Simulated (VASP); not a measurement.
All values below come from LDA (Ceperley-Alder, Perdew-Zunger), VASP's LDA PAW potentials (set 64) (plane waves; VASP 6.6.1).

Input for VASP

### INCAR
```
ALGO = Normal
EDIFF = 1E-6
EDIFFG = -0.02
ENCUT = 400
IBRION = 2
ISIF = 3
ISMEAR = 0
LASPH = .TRUE.
LCHARG = .FALSE.
LMAXMIX = 4
LREAL = .FALSE.
LWAVE = .FALSE.
NELM = 100
NSW = 60
PREC = Accurate
SIGMA = 0.05
SYSTEM = P2Ru
```

### KPOINTS
```
Automatic mesh
0
Gamma
4 4 7
0 0 0
```

**POSCAR**
```
P2Ru
1
    5.0695024521    -0.0000000000     0.0000000000
    0.0000000000     5.8375409368     0.0000000000
    0.0000000000     0.0000000000     2.8526884612
P Ru
4 2
Direct
  0.3375267344   0.8720614211   0.5000000000
  0.6624732656   0.1279385789   0.5000000000
  0.8375267344   0.6279385789   0.0000000000
  0.1624732656   0.3720614211   0.0000000000
  0.5000000000   0.5000000000   0.5000000000
  0.0000000000   0.0000000000   0.0000000000
```

POTCAR, in this order: P Ru_pv (LDA.64 set). Program: vasp_std.

The run wrote:

**OSZICAR**
```
       N       E                     dE             d eps       ncg     rms          rms(c)
DAV:   1     0.328632858388E+03    0.32863E+03   -0.22799E+04  2304   0.135E+03
DAV:   2    -0.305371891192E+02   -0.35917E+03   -0.34765E+03  2276   0.374E+02
DAV:   3    -0.510038352678E+02   -0.20467E+02   -0.19840E+02  2556   0.765E+01
DAV:   4    -0.514286652760E+02   -0.42483E+00   -0.42347E+00  2332   0.111E+01
DAV:   5    -0.514397345122E+02   -0.11069E-01   -0.11063E-01  2460   0.180E+00    0.274E+01
DAV:   6    -0.504070123806E+02    0.10327E+01   -0.12732E+01  2396   0.260E+01    0.808E+00
DAV:   7    -0.499656244866E+02    0.44139E+00   -0.48086E+00  2364   0.165E+01    0.863E+00
DAV:   8    -0.497800120143E+02    0.18561E+00   -0.66408E-01  2248   0.647E+00    0.761E-01
DAV:   9    -0.497791579423E+02    0.85407E-03   -0.62094E-02  2532   0.138E+00    0.351E-01
DAV:  10    -0.497784810129E+02    0.67693E-03   -0.50065E-03  2356   0.526E-01    0.157E-01
DAV:  11    -0.497784411498E+02    0.39863E-04   -0.41533E-04  2300   0.141E-01    0.419E-02
DAV:  12    -0.497784379158E+02    0.32340E-05   -0.61750E-05  2300   0.585E-02    0.205E-02
DAV:  13    -0.497784377085E+02    0.20724E-06   -0.62929E-06  2244   0.140E-02
   1 F= -.49778438E+02 E0= -.49778438E+02  d E =-.497784E+02
       N       E                     dE             d eps       ncg     rms          rms(c)
DAV:   1    -0.497809113658E+02   -0.24735E-02   -0.72053E-02  2032   0.195E+00    0.353E-01
DAV:   2    -0.497793201210E+02    0.15912E-02   -0.12767E-02  2248   0.922E-01    0.207E-01
DAV:   3    -0.497787889533E+02    0.53117E-03   -0.19895E-03  2224   0.349E-01    0.730E-02
DAV:   4    -0.497786681703E+02    0.12078E-03   -0.55597E-04  2364   0.140E-01    0.283E-02
DAV:   5    -0.497786649835E+02    0.31868E-05   -0.44114E-05  2296   0.444E-02    0.179E-02
DAV:   6    -0.497786651037E+02   -0.12022E-06   -0.23919E-06  1660   0.883E-03
   2 F= -.49778665E+02 E0= -.49778665E+02  d E =-.227395E-03
```

OUTCAR:
```
------------------------ aborting loop because EDIFF is reached ----------------------------------------
  FORCE on cell =-STRESS in cart. coord.  units (eV):
  Direction    XX          YY          ZZ          XY          YZ          ZX
  --------------------------------------------------------------------------------------
  Total       -0.0801638     -0.1112334     -0.0299248      0.0000000      0.0000000      0.0000000
  in kB       -1.5199289     -2.1090162     -0.5673832      0.0000000      0.0000000      0.0000000
  external PRESSURE =      -1.3987761 kB  Pullay stress =       0.0000000 kB
  volume of cell :       84.50
      direct lattice vectors                 reciprocal lattice vectors
     5.077635080 -0.000000000  0.000000000     0.196942077  0.000000000  0.000000000
    -0.000000000  5.840608352  0.000000000     0.000000000  0.171215041  0.000000000
     0.000000000  0.000000000  2.849352671     0.000000000  0.000000000  0.350956907
  FREE ENERGIE OF THE ION-ELECTRON SYSTEM (eV)
  ---------------------------------------------------
  free  energy   TOTEN  =       -49.7786651037 eV

  energy  without entropy=      -49.7786651037  energy(sigma->0) =      -49.77866510

 reached required accuracy - stopping structural energy minimisation
```
(Selected blocks of OUTCAR.)

CONTCAR:
```
P2Ru
   1.00000000000000
     5.0776350800390713   -0.0000000000000000    0.0000000000000000
    -0.0000000000000000    5.8406083524513992    0.0000000000000000
     0.0000000000000000    0.0000000000000000    2.8493526713244872
  P               Ru
     4     2
Direct
     0.3374456399064953    0.8719365576935584    0.5000000000000000
     0.6625543600935048    0.1280634423064416    0.5000000000000000
     0.8374456399064952    0.6280634423064416    1.0000000000000000
     0.1625543600935047    0.3719365576935583    0.0000000000000000
     0.5000000000000000    0.5000000000000000    0.5000000000000000
     0.0000000000000000    0.0000000000000000    0.0000000000000000
```

The structure comes from a computed database's P2Ru entry (Pnnm); how it stands against other phases isn't given here. This run relaxes it. Symmetry was kept, so distortions that lower it aren't found. The start is the result of an earlier pass.
